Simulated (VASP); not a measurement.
Here is the system:

```xyz
4
Lattice="3.7775 0.0000 0.0000 0.0000 3.7775 0.0000 0.0000 0.0000 3.7775" Properties=species:S:1:pos:R:3 pbc="T T T"
Cu     0.0000     1.8887     1.8887
Cu     1.8887     0.0000     1.8137
Cu     1.8887     1.8887     0.0000
Au     0.0000     0.0000     0.0000
```

These are PBE GGA, VASP's PBE PAW potentials (set 64) (plane waves; VASP 6.6.1) values and carry that method's errors. Run with 480 eV cut-off, 8×8×8 Γ-centred mesh, first-order Methfessel-Paxton smearing of 0.10 eV, potentials Cu Au.

### Question
Which forces act on the atoms, in eV/Å?

### Answer

```
atom     Fx     Fy      Fz
----  -----  -----  ------
Cu1   0.000  0.000   0.016
Cu2   0.000  0.000   0.483
Cu3   0.000  0.000  -0.150
Au4   0.000  0.000  -0.349
```

### Question
Give the stress tensor in GPa (positive for a compressed cell).

### Answer

```
1.02  0.00  0.00
0.00  0.85  0.00
0.00  0.00  0.95
```
The pressure is its mean diagonal, 0.94 GPa.

The compound is Cu3Au in the L1_2 structure. This cell was strained or had an atom moved on purpose.
